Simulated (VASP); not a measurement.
```
CELL_PARAMETERS angstrom
      3.31725     0.00000     0.00000
     -1.65862     2.87282     0.00000
      0.00000     0.00000    23.41663
ATOMIC_POSITIONS crystal
  Mo 0.66667 0.33333 0.15057
  Mo 0.33333 0.66667 0.84943
  Se 0.33333 0.66667 0.22195
  Se 0.66667 0.33333 0.77805
  Se 0.66667 0.33333 0.92081
  Se 0.33333 0.66667 0.07919
```

The numbers are results of PBE GGA, VASP's PBE PAW potentials (set 64) (plane waves; VASP), not measurements. Run with 400 eV cut-off, 7×7×1 Γ-centred mesh, Gaussian smearing of 0.050 eV, potentials Mo_sv Se.

The cell holds a wide vacuum, so values per volume refer to the whole cell.

### Question
Predict the energy per atom (σ→0).

### Answer

* **energy per atom (σ→0)**: -6.662 eV/atom

Total energies compare only between runs with the same potentials, cut-off and functional.

The cell is a sheet with vacuum, built from a database entry that may be metastable or hypothetical.
